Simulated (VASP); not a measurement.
VASP runs on Mo (space group Im-3m) share one base input (PBE GGA, plane waves, VASP's PBE PAW potentials (set 64)) and change the settings named in each case.

File KPOINTS:
```
Automatic mesh
0
Gamma
10 10 10
0 0 0
```

POSCAR:
```
Mo
1
   -1.5750000000     1.5750000000     1.5750000000
    1.5750000000    -1.5750000000     1.5750000000
    1.5750000000     1.5750000000    -1.5750000000
Mo
1
Direct
  0.0000000000   0.0000000000   0.0000000000
```

### INCAR
```
SYSTEM=Mo
PREC=Accurate; ENCUT=300; LREAL=.FALSE.
LASPH=.TRUE.
EDIFF=1E-6; NELM=100; ALGO=Normal
LMAXMIX=4
ISMEAR=0; SIGMA=0.05
GGA=PE
ISIF=2
LWAVE=.FALSE.; LCHARG=.FALSE.
```

POTCAR, in this order: Mo_sv (PBE.64 set). Program: vasp_std.

```json
[
 {"change": "base run", "E(σ→0) (eV/atom)": "-10.9167", "pressure (GPa)": "2.12", "−TS (eV)": "-0.0012"},
 {"change": "GGA removed, POTCAR Mo_sv (LDA.64 set)", "E(σ→0) (eV/atom)": "-12.1068", "pressure (GPa)": "-10.20", "−TS (eV)": "-0.0012"},
 {"change": "GGA_COMPAT = .FALSE., LNONCOLLINEAR = .TRUE., LSORBIT = .TRUE., MAGMOM = 0.0 0.0 0.0, program vasp_ncl", "E(σ→0) (eV/atom)": "-11.0193", "pressure (GPa)": "(withheld)", "−TS (eV)": "(withheld)"},
 {"change": "KPOINTS 4×4×4 Γ-centred mesh", "E(σ→0) (eV/atom)": "-10.8970", "pressure (GPa)": "3.36", "−TS (eV)": "0.0000"}
]
```

Fill in the missing entries.

- GGA_COMPAT = .FALSE., LNONCOLLINEAR = .TRUE., LSORBIT = .TRUE., MAGMOM = 0.0 0.0 0.0, program vasp_ncl, pressure (GPa): 2.26
- GGA_COMPAT = .FALSE., LNONCOLLINEAR = .TRUE., LSORBIT = .TRUE., MAGMOM = 0.0 0.0 0.0, program vasp_ncl, −TS (eV): -0.0013

Energies of different potentials or functionals have different zeros.  At 300 eV the pressure can carry a Pulay error.

Left out are runs that ran out of time, are held back, or changed the cell or the kind of run, fixed moments of cells without a moment, rows past the twelfth, gaps on odd meshes, pressures of charged cells and columns that move by less than the noise.

The structure is a typed Mo crystal (Im-3m). The cell was not relaxed at this level.
